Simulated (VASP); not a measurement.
A run of VASP 6.6.1:

POSCAR

```
IrRu
1.0
    2.7576862800      0.0000000000      0.0000000000
    0.0000000000      2.7576862800      0.0000000000
    0.0000000000      0.0000000000      3.8997364100
Ru Ir
1 1
Direct
    0.0000000000      0.0000000000      0.0000000000
    0.5000000000      0.5000000000      0.5000000000
```

File INCAR.step1:

```
SYSTEM = IrRu
  PREC = Accurate
  ENCUT = 600
  EDIFF = 1E-8
  ISMEAR = 1
  SIGMA = 0.1
  LREAL = .FALSE.
  LASPH = .TRUE.
  NELM = 80
  ALGO = Normal
  ISIF = 3
  LWAVE = .FALSE.
  LCHARG = .FALSE.
  METAGGA = R2SCAN
  LMIXTAU = .TRUE.
  IBRION = 2
  NSW = 40
  EDIFFG = -0.002
```

INCAR.step2

```
SYSTEM = IrRu
  PREC = Accurate
  ENCUT = 600
  EDIFF = 1E-8
  ISMEAR = 1
  SIGMA = 0.1
  LREAL = .FALSE.
  LASPH = .TRUE.
  NELM = 80
  ALGO = Normal
  ISIF = 3
  LWAVE = .FALSE.
  LCHARG = .FALSE.
  METAGGA = R2SCAN
  LMIXTAU = .TRUE.
  IBRION = 6
  NFREE = 2
  POTIM = 0.015
  NSW = 1
```

The input KPOINTS:

```
Automatic mesh
0
G
  7 7 5
  0 0 0
```

Potentials or basis: VASP PAW PBE potentials, release 64 (Ru_pv, Ir).

The run is started by

```sh
$ cat potpaw_PBE.64/Ru_pv/POTCAR potpaw_PBE.64/Ir/POTCAR > POTCAR
$ cp INCAR.step1 INCAR
$ mpirun -np 1 vasp_std > vasp.out
$ cp CONTCAR POSCAR
$ cp INCAR.step2 INCAR
$ mpirun -np 1 vasp_std > vasp.out
```

Hardware: 1 thread of Intel(R) Xeon(R) 6975P-C (Granite Rapids) (shared host).

Problem. How long does it take, and how much memory?

Solution. Run time: 15 min on 1 thread of Intel(R) Xeon(R) 6975P-C (Granite Rapids), on a shared host, peak memory 0.24 GiB. 
